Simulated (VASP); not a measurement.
Calculation: LDA (Ceperley-Alder, Perdew-Zunger) with D2 dispersion, VASP's LDA PAW potentials (set 64) (plane waves; VASP).

A VASP calculation is set up with these files.

### POSCAR
```
MnAs
1
    3.7474800000     0.0000000000     0.0000000000
   -1.8737400000     3.2454130000     0.0000000000
    0.0000000000     0.0000000000     5.7162300000
Mn As
2 2
Direct
  0.0101960000   0.0136840000  -0.0071340000
  0.0151480000   0.0019370000   0.5192440000
  0.6443760000   0.3195980000   0.7444530000
  0.3302800000   0.6647810000   0.2434370000
```

KPOINTS:
```
Automatic mesh
0
Gamma
5 5 3
0 0 0
```

### INCAR
```
SYSTEM  =  MnAs
PREC  =  Accurate; ENCUT  =  300; LREAL  =  .FALSE.
LASPH  =  .TRUE.
EDIFF  =  1E-6; NELM  =  100; ALGO  =  Normal
LMAXMIX  =  4
ISMEAR  =  -1; SIGMA  =  0.1
IVDW  =  10
ISPIN  =  2
ISIF  =  2
LWAVE  =  .FALSE.; LCHARG  =  .FALSE.; LORBIT  =  11
```

POTCAR, in this order: Mn_pv As (LDA.64 set). Program: vasp_std. The INCAR's line for the spin-polarised start is left out here.

What VASP printed:

**stdout**
```
 POSCAR found type information on POSCAR MnAs
 POSCAR found :  2 types and       4 ions
 Reading from existing POTCAR
 Reading from existing POTCAR

 -----------------------------------------------------------------------------
|                                                                             |
|     EEEEEEE  RRRRRR   RRRRRR   OOOOOOO  RRRRRR      ###     ###     ###     |
|     E        R     R  R     R  O     O  R     R     ###     ###     ###     |
|     E        R     R  R     R  O     O  R     R     ###     ###     ###     |
|     EEEEE    RRRRRR   RRRRRR   O     O  RRRRRR       #       #       #      |
|     E        R   R    R   R    O     O  R   R                               |
|     E        R    R   R    R   O     O  R    R      ###     ###     ###     |
|     EEEEEEE  R     R  R     R  OOOOOOO  R     R     ###     ###     ###     |
|                                                                             |
|     vdw_forces_G: ERROR unsupported xc-functional:                          |
|      please define parameter VDW_SR for this functional                     |
|                                                                             |
|       ---->  I REFUSE TO CONTINUE WITH THIS SICK JOB ... BYE!!! <----       |
|                                                                             |
 -----------------------------------------------------------------------------
```

VASP stops with an error: vdw_forces_G: ERROR unsupported xc-functional: please define parameter VDW_SR for this functional ----> I REFUSE TO CONTINUE WITH THIS SICK JOB ... BYE!!! <----

The run has a spin-polarised start. Other spin orders were not tried in this run.

The structure comes from a computed database's MnAs entry; how it stands against other phases isn't given here. The cell was not relaxed at this level, atoms are displaced from their ideal sites. The run is one of a series of settings (IVDW = 10 against the base run), some of them coarse on purpose.
